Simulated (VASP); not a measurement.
AgCl (rock salt): the cohesive energy from VASP (plane waves, PAW) at several levels of theory. Atoms are spin-polarised in a large box without symmetry, with the spin fixed by Hund's rule, and may not be in the lowest state of each functional; no zero-point energy is added.

```csv
level,cohesive energy (eV/atom),error against measurement
LDA,3.23,+16.0 %
PBE,2.42,-13.1 %
PBEsol,2.79,+0.5 %
PBE-D3(BJ),2.74,-1.3 %
```

Measured: 2.78 eV/atom at 0 K (as given by CRC Handbook of Chemistry and Physics, Standard Thermodynamic Properties of Chemical Substances; atomisation enthalpy at 298 K (2.763) less the gas atoms' H298-H0 (0.065), plus the solid's thermal (0.062) and zero-point (0.016) energy from a Debye model with theta = 165 K fitted to S(298) = 96.3 J/(mol K); atoms in their measured spin-orbit ground levels; the uncertainty is an estimate of this correction alone).

The cell of the LDA run:

```xyz
2
Lattice="0.0000 2.6784 2.6784 2.6784 0.0000 2.6784 2.6784 2.6784 0.0000" Properties=species:S:1:pos:R:3 pbc="T T T"
Ag     0.0000     0.0000     0.0000
Cl     2.6784     2.6784     2.6784
```

Only levels that ran to the end are used. Left out are those held back, those with too coarse a band path, GW runs whose mesh misses a band edge, hybrids' fits of cells that aren't cubic and levels without matching references; a question may draw on a part of the rest.
